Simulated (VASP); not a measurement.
Consider the following.

```
ZnF2
1.0
    4.72006     0.00000     0.00000
    0.00000     4.72006     0.00000
    0.00000     0.00000     3.14009
Zn F
2 4
Direct
  0.00000   0.00000   0.00000
  0.50000   0.50000   0.50000
  0.30359   0.30359   0.00000
  0.80359   0.19641   0.50000
  0.19641   0.80359   0.50000
  0.69641   0.69641   0.00000
```

All values below come from PBEsol GGA, VASP's PBE PAW potentials (set 64) (plane waves; VASP). Numerical set-up: 600 eV cut-off, 8×8×10 Γ-centred mesh, Gaussian smearing of 0.050 eV, potentials Zn F.

Each row applies one change to this cell, which was relaxed at other settings and keeps the small stress of the first row; at a fixed cut-off the stress holds a Pulay part, so it need not integrate to ΔE exactly. Stress is in GPa, positive when the cell is compressed; gaps are those on the k-mesh, and 0.00 means metallic.

```csv
change,ΔE (meV/atom),σxx,σyy,σzz,"largest shear component, with its sign (GPa)",largest force (eV/Å),gap (eV)
none,0.0,-0.15,-0.15,-0.24,0.00,0.010,3.35
biaxial strain of +0.5 % in the xy plane with the ions relaxed,0.1,-1.20,-1.20,-1.10,0.00,0.003,3.35
biaxial strain of -0.5 % in the xy plane,0.7,1.02,1.02,0.76,0.00,0.001,3.35
biaxial strain of +1.0 % in the xy plane with the ions relaxed,1.0,-2.22,-2.22,-1.98,0.00,0.005,3.36
biaxial strain of -1.0 % in the xy plane with the ions relaxed,2.3,2.29,2.29,1.82,0.00,0.000,3.35
biaxial strain of +1.5 % in the xy plane with the ions relaxed,2.7,-3.15,-3.15,-2.77,0.00,0.000,3.36
biaxial strain of -1.5 % in the xy plane with the ions relaxed,4.7,3.59,3.59,2.90,0.00,0.001,3.36
biaxial strain of +2.0 % in the xy plane with the ions relaxed,5.0,-4.01,-4.01,-3.53,0.00,0.001,3.36
biaxial strain of -2.0 % in the xy plane with the ions relaxed,8.2,4.98,4.98,4.07,0.00,0.001,3.36
biaxial strain of +2.5 % in the xy plane with the ions relaxed,7.9,-4.80,-4.80,-4.24,0.00,0.003,3.35
biaxial strain of -2.5 % in the xy plane with the ions relaxed,12.6,6.44,6.44,5.30,0.00,0.002,3.37
biaxial strain of +3.0 % in the xy plane with the ions relaxed,11.4,-5.51,-5.51,-4.90,0.00,0.004,3.34
biaxial strain of -3.0 % in the xy plane with the ions relaxed,18.0,7.97,7.97,6.59,0.00,0.001,3.38
```

Failed runs are left out, and for metals the shear rows, which the mesh's noise covers.

The compound is ZnF2 in the rutile structure.
